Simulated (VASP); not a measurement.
```yaml
crystal:
  lattice:
    - [1.80010, -3.11787, 0.00000]
    - [1.80010, 3.11787, 0.00000]
    - [0.00000, 0.00000, 5.45061]
  atoms:
    - { symbol: Mn, position: [0.00000, 0.00000, 0.50000], spin: 2.9 }
    - { symbol: Mn, position: [0.00000, 0.00000, 0.00000], spin: 2.9 }
    - { symbol: As, position: [0.33333, 0.66667, 0.25000], spin: -0.1 }
    - { symbol: As, position: [0.66667, 0.33333, 0.75000], spin: -0.1 }
```

The numbers are results of revTPSS meta-GGA, VASP's PBE PAW potentials (set 64) (plane waves; VASP 6.6.1), not measurements. Settings: 520 eV cut-off, 11×11×7 Γ-centred mesh, tetrahedra with Blöchl corrections, potentials Mn_pv As.

Q: Predict the cell moment, energy per atom (σ→0), band gap (over mesh and band path) with the smallest direct gap where there is one.

A: 
The band gap (over mesh and band path) comes out as none (metal, semimetal or under 0.01 eV) and the cell moment is 5.71 μB. The energy per atom (σ→0) is -2.676 eV/atom.

Q: Give the moment on each site (PAW-sphere projection).

A: 
```json
[
 {"site": "Mn1", "moment (μB)": "2.94"},
 {"site": "Mn2", "moment (μB)": "2.94"},
 {"site": "As3", "moment (μB)": "-0.12"},
 {"site": "As4", "moment (μB)": "-0.12"}
]
```

The absolute energy has meaning only against runs of the same code, potentials and settings.

The compound is MnAs in the NiAs type structure. It was relaxed first, which changed the volume by -10 %.
